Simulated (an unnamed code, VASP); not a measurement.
**LiBi in VASP and in the unnamed code**

```xyz
2
Lattice="3.5538 0.0000 0.0000 0.0000 3.5538 0.0000 0.0000 0.0000 3.5538" Properties=species:S:1:pos:R:3 pbc="T T T"
Bi    0.0000    0.0000    0.0000
Li    1.7769    1.7769    1.7769
```

The cell was built by a generator and needn't be a form met in nature.

Alike in both runs: task relaxation of the atoms; functional LDA; k mesh 9 × 9 × 9; occupations fermi-dirac, width 0.025 eV; non-collinear spin, spin-orbit coupling.

|  | VASP | unnamed code |
| --- | --- | --- |
| version | VASP 6.6.1 | unnamed code |
| potentials or method | VASP PAW LDA potentials, release 64 (Bi_d, Li_sv) | PAW plane waves |
| plane-wave cutoff (eV) | 520 | 420 |
| valence electrons in the cell | 18 | 18 |

|  | VASP | unnamed code | unnamed code less VASP |
| --- | --- | --- | --- |
| net moment per atom (μB) | 0.00 | 0.00 | 0.000 |

The unnamed code warned: «stress_scf_threshold_loose».

Caveats: the relaxation stopped at its first step, so nothing moved.

Run times:

|  | VASP | unnamed code |
| --- | --- | --- |
| wall time | not given | 8.6 s |
| run on | 1 core | 2 threads |
| processor | Intel Xeon Platinum 8488C (Sapphire Rapids) | Arm Neoverse V2 |
| launch command | `mpirun -np 1 vasp_ncl > vasp.out` | `dft run input.yaml --threads 2 --pin off --max-ram 3584MiB --backend cpu --events-out ev --progress --plain --runs-dir out` |

Each run was timed once on a shared host, so it is rough. The unnamed code's time covers its whole relaxation. The unnamed code was a development build.
